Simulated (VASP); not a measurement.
An input for Quantum ESPRESSO's pw.x (written as the equivalent of a VASP run, and not itself run):

```
&CONTROL
  calculation = 'scf'
  pseudo_dir = './pseudo'
  outdir = './out'
  tprnfor = .true.
  tstress = .true.
/
&SYSTEM
  ibrav = 0
  nat = 6
  ntyp = 3
  ecutwfc = 70
  occupations = 'smearing'
  smearing = 'fermi-dirac'
  degauss = 0.003675
  input_dft = 'pbesol'
  noncolin = .true.
  lspinorb = .true.
/
&ELECTRONS
  conv_thr = 7.3e-08
  electron_maxstep = 100
/
ATOMIC_SPECIES
  In 114.818 In.upf
  P 30.974 P.upf
  S 32.060 S.upf
CELL_PARAMETERS angstrom
    -2.8635900    2.8635900    4.5397050
     2.8635900   -2.8635900    4.5397050
     2.8635900    2.8635900   -4.5397050
ATOMIC_POSITIONS crystal
  In   0.0000000  0.0000000  0.0000000
  P    0.7500000  0.2500000  0.5000000
  S    0.1013300  0.5636400  0.9268900
  S    0.4363600  0.3632500  0.5376900
  S    0.6367500  0.1744400  0.0731100
  S    0.8255600  0.8986700  0.4623100
K_POINTS automatic
  6 6 6 0 0 0
```

**Question.** Write the VASP files for the same calculation (PBEsol+SOC).

**Answer.** Several could match; the one computed here: 
File KPOINTS:
```
Automatic mesh
0
Gamma
6 6 6
0 0 0
```

INCAR:
```
ALGO  =  Normal
EDIFF  =  1E-6
ENCUT  =  300
GGA  =  PS
GGA_COMPAT  =  .FALSE.
ISIF  =  2
ISMEAR  =  -1
LASPH  =  .TRUE.
LCHARG  =  .FALSE.
LMAXMIX  =  4
LNONCOLLINEAR  =  .TRUE.
LORBIT  =  11
LREAL  =  .FALSE.
LSORBIT  =  .TRUE.
LWAVE  =  .FALSE.
MAGMOM  =  18*0.0
NELM  =  100
PREC  =  Accurate
SIGMA  =  0.05
SYSTEM  =  InPS4
```

POSCAR:
```
InPS4
1
   -2.8635900000     2.8635900000     4.5397050000
    2.8635900000    -2.8635900000     4.5397050000
    2.8635900000     2.8635900000    -4.5397050000
In P S
1 1 4
Direct
  0.0000000000   0.0000000000   0.0000000000
  0.7500000000   0.2500000000   0.5000000000
  0.1013300000   0.5636400000   0.9268900000
  0.4363600000   0.3632500000   0.5376900000
  0.6367500000   0.1744400000   0.0731100000
  0.8255600000   0.8986700000   0.4623100000
```

POTCAR, in this order: In_d P S (PBE.64 set). Program: vasp_ncl.

What does not carry over: the potentials are each code's own (VASP's PAW set, PseudoDojo norm-conserving files, fully relativistic, in pw.x), so ENCUT and ecutwfc are chosen apart and not converted; conv_thr bounds pw.x's estimated SCF error, while EDIFF bounds the energy change between steps.

The structure comes from a computed database's InPS4 entry (I-4); how it stands against other phases isn't given here. The cell was not relaxed at this level. The run is one of a series of settings (GGA_COMPAT = .FALSE., LNONCOLLINEAR = .TRUE., LSORBIT = .TRUE., MAGMOM = 0.0 0.0 0.0 0.0 0.0 0.0 0.0 0.0 0.0 0.0 0.0 0.0 0.0 0.0 0.0 0.0 0.0 0.0, program vasp_ncl against the base run), some of them coarse on purpose.
